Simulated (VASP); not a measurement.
Output of a VASP run:

File OSZICAR:
```
       N       E                     dE             d eps       ncg     rms          rms(c)
DAV:   1     0.135231096027E+04    0.13523E+04   -0.49089E+04  2080   0.187E+03
DAV:   2     0.119038737682E+02   -0.13404E+04   -0.13203E+04  2056   0.645E+02
DAV:   3    -0.751244930601E+02   -0.87028E+02   -0.84906E+02  2656   0.172E+02
DAV:   4    -0.777282583627E+02   -0.26038E+01   -0.25704E+01  2608   0.283E+01
DAV:   5    -0.777734800921E+02   -0.45222E-01   -0.45063E-01  2560   0.370E+00    0.537E+01
DAV:   6    -0.687566939580E+02    0.90168E+01   -0.72050E+01  2323   0.507E+01    0.711E+00
DAV:   7    -0.684540606447E+02    0.30263E+00   -0.31203E+00  2413   0.109E+01    0.677E+00
DAV:   8    -0.683749442045E+02    0.79116E-01   -0.34730E-01  2372   0.230E+00    0.726E-01
DAV:   9    -0.683711648153E+02    0.37794E-02   -0.19198E-02  2608   0.612E-01    0.505E-01
DAV:  10    -0.683704652425E+02    0.69957E-03   -0.31343E-03  2559   0.347E-01    0.133E-01
DAV:  11    -0.683704835777E+02   -0.18335E-04   -0.10221E-04  2568   0.663E-02    0.451E-02
DAV:  12    -0.683704720891E+02    0.11489E-04   -0.17451E-05  2424   0.250E-02    0.178E-02
DAV:  13    -0.683704727678E+02   -0.67863E-06   -0.52722E-06  1896   0.900E-03
   1 F= -.62177081E+02 E0= -.62174665E+02  d E =-.621771E+02
```

**OUTCAR**
```
------------------------ aborting loop because EDIFF is reached ----------------------------------------
  FORCE on cell =-STRESS in cart. coord.  units (eV):
  Direction    XX          YY          ZZ          XY          YZ          ZX
  --------------------------------------------------------------------------------------
  Total        6.1114674      6.1114674      6.1114674     -0.0000000      0.0000000      0.0000000
  in kB       98.6772290     98.6772290     98.6772290     -0.0000000      0.0000000      0.0000000
  external PRESSURE =      -1.3227710 kB  Pullay stress =     100.0000000 kB
  volume of cell :       99.23
      direct lattice vectors                 reciprocal lattice vectors
     4.629631009  0.000000000  0.000000000     0.215999936  0.000000000  0.000000000
     0.000000000  4.629631009  0.000000000     0.000000000  0.215999936  0.000000000
     0.000000000  0.000000000  4.629631009     0.000000000  0.000000000  0.215999936
  FREE ENERGIE OF THE ION-ELECTRON SYSTEM (eV)
  ---------------------------------------------------
  free  energy   TOTEN  =       -68.3704727678 eV

  energy  without entropy=      -68.3632241641  energy(sigma->0) =      -68.36805657
  enthalpy is  TOTEN    =       -62.1770810021 eV   P V=        6.1933917657

 reached required accuracy - stopping structural energy minimisation
```
(Selected blocks of OUTCAR.)

POSCAR:
```
V3Si
1
    4.6296310091    -0.0000000000    -0.0000000000
    0.0000000000     4.6296310091    -0.0000000000
    0.0000000000     0.0000000000     4.6296310091
V Si
6 2
Direct
  0.2500000000   0.0000000000   0.5000000000
  0.5000000000   0.2500000000   0.0000000000
  0.5000000000   0.7500000000   0.0000000000
  0.7500000000   0.0000000000   0.5000000000
  0.0000000000   0.5000000000   0.7500000000
  0.0000000000   0.5000000000   0.2500000000
  0.5000000000   0.5000000000   0.5000000000
  0.0000000000   0.0000000000   0.0000000000
```

Question: Write an INCAR and KPOINTS that could have produced this output.

Answer: Several could match; the one computed here: the input of the run itself, PBE GGA, plane waves, VASP's PBE PAW potentials (set 64).

**KPOINTS**
```
Automatic
0
G
  7 7 7
```

INCAR:
```
! general
SYSTEM   =  V3Si
PREC     =  Accurate
ENCUT    =  500   ! plane-wave cut-off (eV)
LREAL    =  .FALSE.   ! projection in real space or not
LASPH    =  .TRUE.

! electronic loop
EDIFF    =  1E-6   ! SCF stop (eV)
NELM     =  100   ! most electronic steps
ALGO     =  Normal
LMAXMIX  =  4   ! l cut-off of mixed one-centre charges

! smearing
ISMEAR   =  1   ! Methfessel-Paxton
SIGMA    =  0.1

! functional
GGA      =  PE

! ions
IBRION   =  2
NSW      =  40   ! most ionic steps
ISIF     =  3   ! ions, shape and volume
EDIFFG   =  -0.02
PSTRESS  =  100   ! kbar

! output
LWAVE    =  .FALSE.
LCHARG   =  .FALSE.
```

POTCAR, in this order: V_sv Si (PBE.64 set). Program: vasp_std.

The compound is V3Si in the A15 structure. It was relaxed first under an external pressure of 10 GPa. The run is not spin-polarised, so no magnetic state was tried.
